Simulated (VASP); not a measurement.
# CsTlF2 (alpha-NaFeO2 type (invented)) (R-3m) in VASP: further runs

The runs below take CsTlF2 (alpha-NaFeO2 type (invented)) through single point, relaxation of cell and atoms, with PBE.

All numbers are computed with VASP 6.6.1; they aren't measurements. Logs are shortened: lines on timing, memory, paths and dates and some standing lists are left out, and cuts for length are marked.

## Step 1: The cell of the first run

The structure is trigonal, space group R-3m (No. 166). The conventional cell has a = 4.173 Å, b = 4.173 Å, c = 20.440 Å, α = 90.00°, β = 90.00°, γ = 120.00°. Within 4.0 Å of Cs (site symmetry -3m) lie 6 F at 3.02 Å. Tl (site symmetry -3m) has 6 F at 2.89 Å within 3.8 Å. F (site symmetry 3m) has 3 Tl at 2.89 Å and 3 Cs at 3.02 Å within 3.8 Å.

## Step 2: Single point, PBE

File INCAR:

```
PREC = Accurate ; ENCUT = 520
EDIFF = 1E-6 ; ISMEAR = 0
SIGMA = 0.02 ; LREAL = F
LASPH = T ; NELM = 100
ALGO = Normal ; ISIF = 2
LWAVE = F ; LCHARG = T
GGA = PE ; LELF = T
LVHAR = T ; NBANDS = 26
```

File KPOINTS:

```
Automatic mesh
0
Gamma
  6 6 6
```

File POSCAR:

```
CsTlF2
1.0
    2.0864213264      1.2045959145      6.8134048198
   -2.0864213264      1.2045959145      6.8134048198
    0.0000000000     -2.4091918289      6.8134048198
Cs Tl F
1 1 2
Direct
    1.0000000000      0.0000000000      0.0000000000
    0.5000000000      0.5000000000      0.5000000000
    0.2445799358      0.2445799358      0.2445799358
    0.7554200642      0.7554200642      0.7554200642
```

Potentials or basis: VASP PAW PBE potentials, release 64 (Cs_sv, Tl_d, F).

Started as:

```console
cat potpaw_PBE.64/Cs_sv/POTCAR potpaw_PBE.64/Tl_d/POTCAR potpaw_PBE.64/F/POTCAR > POTCAR
mpirun -np 1 vasp_std > vasp.out
```

OUTCAR:

```text
PREC = Accurate
   ENCUT = 520
   EDIFF = 1E-6
   ISMEAR = 0
   LREAL = F
   LASPH = T
   NELM = 100
   ISIF = 2
   GGA = PE

 ion  position               nearest neighbor table
   1  0.000  0.000  0.000-
   2  0.500  0.500  0.500-   3 2.89   3 2.89   4 2.89   4 2.89   3 2.89   4 2.89
   3  0.245  0.245  0.245-   2 2.89   2 2.89   2 2.89
   4  0.755  0.755  0.755-   2 2.89   2 2.89   2 2.89

  LATTYP: Found a trigonal (rhomboedric) cell.
 ALAT       =     7.2268036162
 COS(alpha) =     0.8332977292

  Lattice vectors:

 A1 = (   2.0864213264,   1.2045959145,   6.8134048198)
 A2 = (  -2.0864213264,   1.2045959145,   6.8134048198)
 A3 = (   0.0000000000,  -2.4091918289,   6.8134048198)

Analysis of symmetry for initial positions (statically):
=====================================================================
 Subroutine PRICEL returns:
 Original cell was already a primitive cell.

 Routine SETGRP: Setting up the symmetry group for a
 trigonal (rhombohedral) supercell.

 Subroutine GETGRP returns: Found 12 space group operations
 (whereof 12 operations were pure point group operations)
 out of a pool of 12 trial point group operations.

The static configuration has the point symmetry D_3d.

Analysis of symmetry for dynamics (positions and initial velocities):
=====================================================================
 Subroutine PRICEL returns:
 Original cell was already a primitive cell.

 Routine SETGRP: Setting up the symmetry group for a
 trigonal (rhombohedral) supercell.

 Subroutine GETGRP returns: Found 12 space group operations
 (whereof 12 operations were pure point group operations)
 out of a pool of 12 trial point group operations.

The dynamic configuration has the point symmetry D_3d.

 Subroutine INISYM returns: Found 12 space group operations
 (whereof 12 operations are pure point group operations),
 and found     1 'primitive' translations

----------------------------------------------------------------------------------------

                                     Primitive cell

  volume of cell :     102.7446

  direct lattice vectors                    reciprocal lattice vectors
     2.086421326  1.204595915  6.813404820     0.239644790  0.138358984  0.048923166
    -2.086421326  1.204595915  6.813404820    -0.239644790  0.138358984  0.048923166
[... 82 lines left out ...]
   ICHARG =      2    charge: 1-file 2-atom 10-const
   ISPIN  =      1    spin polarized calculation?
   LNONCOLLINEAR =      F non collinear calculations
   LSORBIT =      F    spin-orbit coupling
   LASPH  =      T    aspherical Exc in radial PAW
   ENCUT  =  520.0 eV  38.22 Ry    6.18 a.u.  13.44 13.44 13.44*2*pi/ulx,y,z
   NELM   =    100;   NELMIN=  2; NELMDL= -5     # of ELM steps
   EDIFF  = 0.1E-05   stopping-criterion for ELM
   LREAL  =      F    real-space projection
   EDIFFG = 0.1E-04   stopping-criterion for IOM
   NSW    =      0    number of steps for IOM
   IBRION =     -1    ionic relax: 0-MD 1-quasi-New 2-CG
   NFREE  =      0    steps in history (QN), initial steepest desc. (CG)
   ISIF   =      2    stress and relaxation
   ISYM   =      2    0-nonsym 1-usesym 2-fastsym
   POTIM  = 0.5000    time-step for ionic-motion
   TEBEG  =    0.0;   TEEND  =   0.0 temperature during run
   PSTRESS=    0.0 pullay stress
   NELECT =      36.0000    total number of electrons
   NUPDOWN=      -1.0000    fix difference up-down
   EMIN   =  10.00;   EMAX   =-10.00  energy-range for DOS
   EFERMI =   0.00;   METHOD = LEGACY
   ISMEAR =     0;   SIGMA  =   0.02  broadening in eV -4-tet -1-fermi 0-gaus
   EFERMI_NEDOS =   21; number of points for ismear=-14 and -15
   IALGO  =     38    algorithm
   IMIX   =      4    mixing-type and parameters
     AMIX     =   0.40;   BMIX     =  1.00
     AMIX_MAG =   1.60;   BMIX_MAG =  1.00
  volume/ion in A,a.u.               =      25.69       173.34
  Fermi-wavevector in a.u.,A,eV,Ry     =   1.154134  2.180996 18.123289  1.332024
  Thomas-Fermi vector in A             =   2.290772
   LORBIT       =      0    0 simple, 1 ext, 2 COOP (PROOUT), +10 PAW based schemes
   GGA     = PE    functional components
   LHFCALC =     F    Hartree Fock is set to
   AEXX    =    0.0000 exact exchange contribution
   IVDW    =     0    specifies the selected vdW correction
   LEPSILON=     F    determine dielectric tensor
   LRPA    =     F    only Hartree local field effects (RPA)
 non-spin polarized calculation
 Gauss-broadening in eV      SIGMA  =   0.02
  energy-cutoff  :      520.00
  volume of cell :      102.74
 maximum number of plane-waves:      2791
 NGX is ok and might be reduce to    54
   NGX = 27   NGY = 27   NGZ = 27

 number of electron      36.0000003 magnetization

 Free energy of the ion-electron system (eV)
  ---------------------------------------------------
  ext. energy  EPLUGINS =         0.00000000
  ---------------------------------------------------
  free energy    TOTEN  =       -15.37125466 eV

  energy without entropy =      -15.37125466  energy(sigma->0) =      -15.37125466

 E-fermi :   0.2390     XC(G=0):  -8.5058

 val. band max:        0.1110711534   @ k =   0.5000   0.0000   0.0000
 cond. band min:       3.7301951807   @ k =   0.5000   0.5000   0.5000
 fundamental gap:      3.6191240273
 Fermi energy:         0.2389724086

 k-point     1 :       0.0000    0.0000    0.0000
  band No.  band energies     occupation
      1     -19.9151      2.00000
      2     -19.6643      2.00000
      3     -18.9086      2.00000
      4      -8.7858      2.00000
      5      -8.7185      2.00000
      6      -8.7185      2.00000
[... 685 lines left out ...]
     25       9.9531      0.00000
     26      10.1736      0.00000

 [... further k-points ...]
[... 5 lines left out ...]
  --------------------------------------------------------------------------------------
  -------------------------------------------------------------------------------------
  Total       -0.0428401     -0.0428401     -0.0359896      0.0000000     -0.0000000      0.0000000
  in kB       -0.6680399     -0.6680399     -0.5612141      0.0000000     -0.0000000      0.0000000
  external PRESSURE =      -0.6324313 kB  Pullay stress =       0.0000000 kB

 VOLUME and BASIS-vectors are now :
 -----------------------------------------------------------------------------
  energy-cutoff  :      520.00
  volume of cell :      102.74
      direct lattice vectors                 reciprocal lattice vectors
     2.086421326  1.204595915  6.813404820     0.239644790  0.138358984  0.048923166
    -2.086421326  1.204595915  6.813404820    -0.239644790  0.138358984  0.048923166
     0.000000000 -2.409191829  6.813404820     0.000000000 -0.276717968  0.048923166

 POSITION                                       TOTAL-FORCE (eV/Angst)
 -----------------------------------------------------------------------------------
      0.00000      0.00000      0.00000         0.000000     -0.000000     -0.000000
      0.00000      0.00000     10.22011        -0.000000     -0.000000      0.000000
      0.00000      0.00000      4.99927         0.000000     -0.000000     -0.010414
      0.00000      0.00000     15.44095         0.000000      0.000000      0.010414
 -----------------------------------------------------------------------------------
    total drift:                               -0.000000     -0.000000      0.000000

  FREE ENERGIE OF THE ION-ELECTRON SYSTEM (eV)
  ---------------------------------------------------
  free  energy   TOTEN  =       -15.3712546608 eV

  energy  without entropy=      -15.3712546608  energy(sigma->0) =      -15.37125466
```

Run time: 3.5 min. Hardware: 1 thread of Intel Xeon Platinum 8375C at 2.90GHz (Ice Lake), shared host; peak memory 0.4 GiB.

What came out:

- Free energy: -15.3713 eV
- Pressure: -0.1 GPa
- Largest force: 0.010 eV/Å
- Band gap on the k mesh: 3.62 eV, indirect (least direct gap 3.91 eV)

Forces in eV/Å, atoms in the order of the input:
```
Cs   0.000  0.000  0.000
Tl   0.000  0.000  0.000
F    0.000  0.000 -0.010
F    0.000  0.000  0.010
```

Levels at points of the mesh, in eV from the valence-band top:
```tsv
k point	band 15	band 16	band 17	band 18	band 19	band 20	band 21	band 22
(0.00, 0.00, 0.00)	-1.29	-1.29	-1.24	-0.79	4.80	5.86	8.10	8.10
(0.50, 0.00, 0.00)	-1.63	-1.10	-1.02	0.00	3.91	4.88	7.00	7.32
(0.50, 0.50, 0.00)	-1.36	-1.35	-1.32	-0.16	4.38	5.82	5.97	7.41
(0.50, 0.50, 0.50)	-1.46	-1.19	-1.19	-0.35	3.62	6.12	7.57	7.57
```

Caveat: spin-orbit coupling is left out, which moves the levels of the heavy elements. A k mesh can miss the band edges.

## Step 3: Relaxation of cell and atoms, PBE

This run uses another cell than the first one, of 24.77 Å³/atom, 0.964 times its volume.

File INCAR:

```
SYSTEM = CsTlF2
PREC = Accurate ; ENCUT = 600
EDIFF = 1E-6 ; ISMEAR = 0
SIGMA = 0.02 ; LREAL = .FALSE.
LASPH = .TRUE. ; NELM = 100
ALGO = Normal ; ISIF = 3
LWAVE = .FALSE. ; LCHARG = .FALSE.
GGA = PE ; IBRION = 2
NSW = 100 ; EDIFFG = -0.005
```

File KPOINTS:

```
regular mesh
0
G
  6 6 6
  0 0 0
```

File POSCAR:

```
CsTlF2
1.0
    2.0612160000      1.1900440000      6.7319040000
   -2.0612160000      1.1900440000      6.7319040000
    0.0000000000     -2.3800880000      6.7319040000
Cs Tl F
1 1 2
Direct
    1.0000000000      0.0000000000      0.0000000000
    0.5000000000      0.5000000000      0.5000000000
    0.2500000000      0.2500000000      0.2500000000
    0.7500000000      0.7500000000      0.7500000000
```

Potentials or basis: VASP PAW PBE potentials, release 64 (Cs_sv, Tl_d, F).

Started as:

```console
cat potpaw_PBE.64/Cs_sv/POTCAR potpaw_PBE.64/Tl_d/POTCAR potpaw_PBE.64/F/POTCAR > POTCAR
mpirun -np 1 vasp_std > vasp.out
```

OUTCAR:

```text
SYSTEM = CsTlF2
   PREC = Accurate
   ENCUT = 600
   EDIFF = 1E-6
   ISMEAR = 0
   LREAL = .FALSE.
   LASPH = .TRUE.
   NELM = 100
   ISIF = 3
   GGA = PE
   IBRION = 2
   NSW = 100
   EDIFFG = -0.005

 ion  position               nearest neighbor table
   1  0.000  0.000  0.000-
   2  0.500  0.500  0.500-   3 2.91   3 2.91   4 2.91   4 2.91   3 2.92   4 2.92
   3  0.250  0.250  0.250-   2 2.91   2 2.91   2 2.92
   4  0.750  0.750  0.750-   2 2.91   2 2.91   2 2.92

  LATTYP: Found a trigonal (rhomboedric) cell.
 ALAT       =     7.1402624312
 COS(alpha) =     0.8333332918

  Lattice vectors:

 A1 = (   2.0612160000,   1.1900440000,   6.7319040000)
 A2 = (  -2.0612160000,   1.1900440000,   6.7319040000)
 A3 = (   0.0000000000,  -2.3800880000,   6.7319040000)

Analysis of symmetry for initial positions (statically):
=====================================================================
[... 260 lines left out ...]
 fundamental gap:      3.7444943302
 Fermi energy:        -0.0919181302

 k-point     1 :       0.0000    0.0000    0.0000
  band No.  band energies     occupation
      1     -19.9975      2.00000
      2     -19.7638      2.00000
      3     -18.9192      2.00000
      4      -9.1346      2.00000
      5      -9.0877      2.00000
      6      -9.0877      2.00000
[... 818 lines left out ...]
--------------------------------------- Ionic step        9  -------------------------------------------

 number of electron      35.9999997 magnetization

 Free energy of the ion-electron system (eV)
  ---------------------------------------------------
  ext. energy  EPLUGINS =         0.00000000
  ---------------------------------------------------
  free energy    TOTEN  =       -15.37039782 eV

  energy without entropy =      -15.37039782  energy(sigma->0) =      -15.37039782

 E-fermi :   0.2797     XC(G=0):  -8.5208

 val. band max:        0.1418469801   @ k =   0.5000   0.0000   0.0000
 cond. band min:       3.7571580603   @ k =   0.5000   0.5000   0.5000
 fundamental gap:      3.6153110802
 Fermi energy:         0.2797435858

 k-point     1 :       0.0000    0.0000    0.0000
  band No.  band energies     occupation
      1     -19.9073      2.00000
      2     -19.6551      2.00000
      3     -18.8970      2.00000
      4      -8.7533      2.00000
      5      -8.6863      2.00000
      6      -8.6863      2.00000
[... 622 lines left out ...]
  FREE ENERGIE OF THE ION-ELECTRON SYSTEM (eV)
  ---------------------------------------------------
  free  energy   TOTEN  =       -15.3703978178 eV

  energy  without entropy=      -15.3703978178  energy(sigma->0) =      -15.37039782

 reached required accuracy - stopping structural energy minimisation
```

OSZICAR:

```text
N       E                     dE             d eps       ncg     rms          rms(c)
DAV:   1     0.260178078399E+03    0.26018E+03   -0.20655E+04  1408   0.169E+03
DAV:   2    -0.178007358721E+01   -0.26196E+03   -0.25469E+03  1792   0.337E+02
DAV:   3    -0.183842268956E+02   -0.16604E+02   -0.16568E+02  1588   0.816E+01
[... 81 lines left out ...]
       N       E                     dE             d eps       ncg     rms          rms(c)
DAV:   1    -0.153704115731E+02   -0.14701E-04   -0.59593E-04  1408   0.195E-01    0.265E-02
DAV:   2    -0.153703996701E+02    0.11903E-04   -0.47609E-05  1408   0.506E-02    0.677E-03
DAV:   3    -0.153703982896E+02    0.13805E-05   -0.32790E-06  1444   0.147E-02    0.405E-03
DAV:   4    -0.153703978178E+02    0.47180E-06   -0.85389E-07   722   0.653E-03
   9 F= -.15370398E+02 E0= -.15370398E+02  d E =-.112789E-03
```

Run time: 18 min. Hardware: 1 thread of Intel Xeon Platinum 8375C at 2.90GHz (Ice Lake), shared host; peak memory 0.57 GiB.

Results:

```
Free energy                            : -15.3704 eV
Relaxed volume                         : 25.61 Å³/atom
Relaxed cell                           : a = 7.232 Å, b = 7.232 Å, c = 7.232 Å, α = 33.46°, β = 33.46°, γ = 33.46°
Space group after relaxing (to 0.05 Å) : R-3m (No. 166)
Energy gained by relaxing              : 14.0 meV/atom
Ionic steps                            : 9
Pressure after relaxing                : 0.0 GPa
Band gap on the k mesh                 : 3.62 eV, indirect (least direct gap 3.90 eV)
```

The path:
| step | energy change (eV) | largest force (eV/Å) | pressure (GPa) | volume (Å³) |
| --- | --- | --- | --- | --- |
| 1 | 0.0000 | 0.4101 | 1.14 | 99.08 |
| 2 | -0.0261 | 0.3161 | 0.36 | 101.62 |
| 3 | -0.0376 | 0.1968 | -0.56 | 105.34 |
| 4 | -0.0467 | 0.1404 | -0.45 | 104.56 |
| 5 | -0.0559 | 0.0082 | -0.10 | 102.92 |
| 6 | -0.0560 | 0.0069 | -0.07 | 102.73 |
| 7 | -0.0561 | 0.0004 | -0.01 | 102.48 |
| 8 | -0.0561 | 0.0020 | 0.02 | 102.40 |
| 9 | -0.0561 | 0.0011 | 0.01 | 102.42 |

Final structure:
```
Cs Tl F
1.0
     2.08200    1.20204    6.82084
    -2.08200    1.20204    6.82084
     0.00000   -2.40409    6.82084
Cs Tl F
1 1 2
Direct
  0.00000 0.00000 0.00000
  0.50000 0.50000 0.50000
  0.24447 0.24447 0.24447
  0.75553 0.75553 0.75553
```

Levels at points of the mesh, in eV from the valence-band top:
```csv
k point,band 16,band 17,band 18,band 19,band 20,band 21
"(0.00, 0.00, 0.00)",-1.31,-1.27,-0.80,4.80,5.83,8.26
"(0.50, 0.00, 0.00)",-1.12,-1.03,0.00,3.91,4.88,6.98
"(0.50, 0.50, 0.00)",-1.37,-1.34,-0.16,4.38,5.79,5.98
"(0.50, 0.50, 0.50)",-1.21,-1.21,-0.36,3.62,6.10,7.58
```

Caveat: spin-orbit coupling is left out, which moves the levels of the heavy elements. As with any semilocal functional, this PBE gap is likely too small.
